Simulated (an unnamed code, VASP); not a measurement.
# WS2 (2H-WS2 monolayer): VASP beside the unnamed code, part 2 of 2

Aim: how closely do two programs agree when they are given the same cell, functional and k mesh? The cell is taken from a series of runs on this material, whose earlier steps may have relaxed, scaled, displaced or heated it; both programs get it as it stands.

VASP 6.6.1 and the unnamed code.

So far: Set-up; VASP: single point, LDA; the unnamed code: single point, LDA; Comparison.

## (5) VASP: single point, PBE, spin-orbit coupling

Level of this step: PBE, spin-orbit coupling, no spin polarisation; plane waves and PAW (S, W) (VASP).

A single point takes one fixed geometry, so differences don't come from the geometry; what else differs is listed under the comparison.

Input file INCAR:

```
SYSTEM = WS2
PREC = Accurate
ENCUT = 520
EDIFF = 1E-06
NELM = 200
ISMEAR = -1
SIGMA = 0.02585
LREAL = .FALSE.
ALGO = Normal
GGA = PE
LNONCOLLINEAR = .TRUE.
MAGMOM = 0 0 0 0 0 0 0 0 0
NBANDS = 30
GGA_COMPAT = .FALSE.
LASPH = .TRUE.
LSORBIT = .TRUE.
LMAXMIX = 4
LORBIT = 11
LWAVE = .FALSE.
LCHARG = .FALSE.
ISIF = 2
LDIPOL = .TRUE.
IDIPOL = 3
DIPOL = 0.5 0.5 0.5
LVHAR = .TRUE.
EFERMI = MIDGAP
NELMDL = -8
KPAR = 2
```

Input file POSCAR:

```
WS2
1.0
    3.1253296119      0.0000000000      0.0000000000
   -1.5626648059      2.7066148391      0.0000000000
    0.0000000000      0.0000000000     21.1209360063
S W
2 1
Direct
    0.3333333333      0.6666666667      0.4261174788
    0.3333333333      0.6666666667      0.5738825212
    0.0000000000      0.0000000000      0.5000000000
```

Input file KPOINTS:

```
Automatic mesh
0
Gamma
12 12 1
0 0 0
```

Potentials, in the order of the species: S and W (PBE family, release 64).

On the command line:

```bash
> mpirun -np 2 vasp_ncl
```

Numbers of over 12 decimals in the logs are rounded to 6 here.

The program printed:

```text
[banner, memory and clock lines left out]
running    2 mpi-ranks, on    1 nodes
[...]
LDA part: xc-table for (Slater+PW92), standard interpolation
 POSCAR, INCAR and KPOINTS ok, starting setup
[...]
entering main loop
       N       E                     dE             d eps       ncg     rms          rms(c)
DAV:   1     0.135237376309E+03    0.13524E+03   -0.61694E+03  1868   0.897E+02
DAV:   2    -0.653825091826E+01   -0.14178E+03   -0.13249E+03  2792   0.192E+02
DAV:   3    -0.247139412567E+02   -0.18176E+02   -0.17992E+02  2496   0.753E+01
DAV:   4    -0.251759535069E+02   -0.46201E+00   -0.45983E+00  2528   0.143E+01
[...]
DAV:  22    -0.238330970642E+02   -0.97115E-05   -0.95667E-08  1660   0.137E-03    0.104E-03
DAV:  23    -0.238331088844E+02   -0.11820E-04   -0.54354E-07  1768   0.196E-03    0.766E-04
DAV:  24    -0.238331098337E+02   -0.94922E-06   -0.27776E-08  1720   0.604E-04
   1 F= -.23833110E+02 E0= -.23833110E+02  d E =-.317883E-15  mag=     0.0000    -0.0000     0.0000
```

OUTCAR, selected parts (step 5):

```text
  Total        2.5265199      2.5265199      1.9664257      0.0000000      0.0000000      0.0000000
  in kB       22.6567628     22.6567628     17.6340746      0.0000000      0.0000000      0.0000000
  external PRESSURE =      20.9825334 kB  Pullay stress =       0.0000000 kB

 POSITION                                       TOTAL-FORCE (eV/Angst)
 -----------------------------------------------------------------------------------
     -0.00000      1.80441      9.00000        -0.000000      0.000000     -0.638901
     -0.00000      1.80441     12.12094        -0.000000     -0.000000      0.638901
      0.00000      0.00000     10.56047         0.000000      0.000000      0.000000
 -----------------------------------------------------------------------------------
    total drift:                                0.000000     -0.000000     -0.000000

  FREE ENERGIE OF THE ION-ELECTRON SYSTEM (eV)
  ---------------------------------------------------
  free  energy   TOTEN  =       -23.8331098337 eV

  energy  without entropy=      -23.8331098337  energy(sigma->0) =      -23.83310983

 magnetization (x)
# of ion       s       p       d       tot
------------------------------------------
    1        0.000   0.000   0.000   0.000
    2       -0.000  -0.000   0.000  -0.000
    3        0.000   0.000   0.000   0.000
--------------------------------------------------
tot         -0.000   0.000   0.000   0.000

 magnetization (y)
# of ion       s       p       d       tot
------------------------------------------
    1        0.000   0.000   0.000   0.000
    2        0.000   0.000   0.000   0.000
    3        0.000  -0.000  -0.000  -0.000
--------------------------------------------------
tot          0.000  -0.000  -0.000   0.000

 magnetization (z)
# of ion       s       p       d       tot
------------------------------------------
    1        0.000  -0.000   0.000  -0.000
    2        0.000   0.000   0.000   0.000
    3       -0.000   0.000   0.000   0.000
--------------------------------------------------
tot          0.000   0.000   0.000   0.000

[... 1 part as in an earlier step ...]

[... 2 further parts left out ...]
[key lines of the parts left out:]
E-fermi :  -1.2089
```

## (6) the unnamed code: single point, PBE, spin-orbit coupling

The same cell, functional, mesh and smearing now go to the unnamed code, which takes its cutoff from its data sets.

The cell is taken from a series of runs on this material, whose earlier steps may have relaxed, scaled, displaced or heated it; both programs get it as it stands.

Input file input.yaml:

```yaml
crystal:
  lattice:
    - [3.1253296119, 0.0, 0.0]
    - [-1.5626648059, 2.7066148391, 0.0]
    - [0.0, 0.0, 21.1209360063]
  atoms:
    - { symbol: S, position: [0.3333333333, 0.6666666667, 0.4261174788] }
    - { symbol: W, position: [0.0, 0.0, 0.5] }
    - { symbol: S, position: [0.3333333333, 0.6666666667, 0.5738825212] }
kpoints:
  mp_grid: { grid: [12, 12, 1] }
  band_path:
    path: [[0, 0, 0], [0.5, 0, 0], [0.33333333, 0.33333333, 0], [0, 0, 0]]
    npoints: 16
hamiltonian:
  xc: pbe
  pseudopotentials: { kind: paw_fr }
magnetization:
  noncollinear: true
  spin_orbit: true
scf:
  occupations: { method: fermi_dirac, width: 0.02585 }
  convergence: { dr2_threshold: 1.0e-09 }
efield:
  axis: 3
  dipole_correction: true
  ramp_position: 0.97
  ramp_width: 0.06
  amplitude: 0
output:
  write_potential: true
  write_density: true
  volumetric_format: npy
```

On the command line:

```bash
> dft run input.yaml --threads 2 --pin off --max-ram 3072MiB --backend cpu --events-out ev --progress --plain --runs-dir out
```

The program printed:

```text
[...]
non-collinear run that drives no moment, with spin-orbit: no starting moment large enough to seed its density (crystal.atoms[].spin), no starting occupations that ask for one, no magnetisation constraint and no magnetic field, so the semilocal B_xc is pinned to zero
Crystal: 3 atoms, lattice volume = 178.663 Å³
[...]
k-point 1: bands = [... 22 lower, -2.0923, -2.0923, -0.8649, -0.8649, 2.1113, 2.1113, 2.2947, 2.2947, ... 4 higher]
  k-point 2: bands = [... 22 lower, -2.1149, -2.1149, -1.1112, -1.1112, 1.6851, 1.6851, 2.1932, 2.1932, ... 4 higher]
  k-point 18: bands = [... 22 lower, -3.1812, -3.1127, -0.8935, -0.4789, 1.2721, 1.3086, 2.6449, 2.6889, ... 4 higher]
[key lines of the parts left out:]
SCF converged after 11 iterations
Magnetization: |M| = 0.0000 μB,  M = (+0.0000, +0.0000, +0.0000) μB
Free energy (F): -12215.983169 eV
Fermi energy:    0.355591 eV
Dipole field:    D = 0.000004 V/Å  (p = 0.000004 e·Å, saw-weighted, corrected)
Work function:   Φ+ = 4.6332 eV   Φ− = 4.6333 eV
```

Run time: 46 s. Hardware: 2 threads of Intel Xeon Platinum 8488C (Sapphire Rapids), shared host.

## (7) Comparison

What differs besides the data sets and the points named for the pairs above, as far as they apply: spin-orbit coupling enters by fully relativistic files in the unnamed code and inside the spheres in VASP; the data sets hold 26 valence electrons in the unnamed code (on its fully relativistic PAW (standard-fr) files) and 18 in VASP. Total energies have different zeros and are not compared.

Both answers:

```csv
quantity,unnamed code,VASP,difference
gap on the k mesh (eV),1.699,1.691,+0.008
```

A gap on the mesh is an upper bound, since the band edges may lie between its points. Where the cell holds vacuum, a pressure given here is an average over it and none of the material.

## (8) Outcome

```
difference in gap on the k mesh (single point, LDA)                      : -0.0088 eV
difference in gap on the k mesh (single point, PBE, spin-orbit coupling) : 0.0082 eV
```

The difference in gap on the k mesh is -0.0088 eV (single point, LDA), within the 0.08 eV picked in this series as the mark of a large difference. The data sets hold unlike numbers of valence electrons (26 in the unnamed code and 18 in VASP), so part of the differences may come from the potentials. How closely two codes agree says nothing of how well the functional describes the real material.

[Lines on the potential files, build, host, timing and source positions are cut from VASP's logs without a mark.]

[Logs are printed without paths, hosts, clocks, repeated set-up lines and the standing remarks that a program may print on its own settings, such as how far it seeks lower states.]

[Hosts, paths, dates, database ids (printed as entryN), source tags and the programs' standing remarks are cut or masked in the printed files.]

[VASP runs that did not converge can be left out without a line of their own.]
